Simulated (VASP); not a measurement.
**Al2Ga2P4 (ordered alloy cell): computed properties**

Computed with PBEsol GGA, VASP's PBE PAW potentials (set 64) (plane waves; VASP).

```yaml
space_group: P-4m2 (115)
cell: a = 3.8561 Å, b = 3.8561 Å, c = 5.4515 Å, α = 90.00°, β = 90.00°, γ = 90.00°
volume_per_atom: 20.27 Å³/atom
band gap (on the k-mesh): 1.47 eV
smallest direct gap (on the k-mesh, folded bands of the 8-atom cell): 1.47 eV
band_edge_character: Γ to Γ in the folded zone of the 8-atom cell
density: 3.25 g/cm³
```

```
CELL_PARAMETERS angstrom
      5.45338     0.00000     0.00000
      0.00000     5.45338     0.00000
      0.00000     0.00000     5.45147
ATOMIC_POSITIONS crystal
  Ga 0.00000 0.00000 0.00000
  Ga 0.50000 0.50000 0.00000
  P  0.25000 0.25000 0.24969
  P  0.75000 0.75000 0.24969
  P  0.75000 0.25000 0.75031
  P  0.25000 0.75000 0.75031
  Al 0.50000 0.00000 0.50000
  Al 0.00000 0.50000 0.50000
```

The structure was generated: Al2Ga2P4 was put into an ordered model structure (P-4m2), which need not be its known phase. The bands were computed in the 8-atom cell below, where the X points of zinc blende fold onto Γ. AlP and GaP are both indirect, with conduction minima at or near X, so band edges that both lie at Γ here don't show a truly direct gap. The structure was relaxed first. Symmetry was kept, so distortions that lower it aren't found.
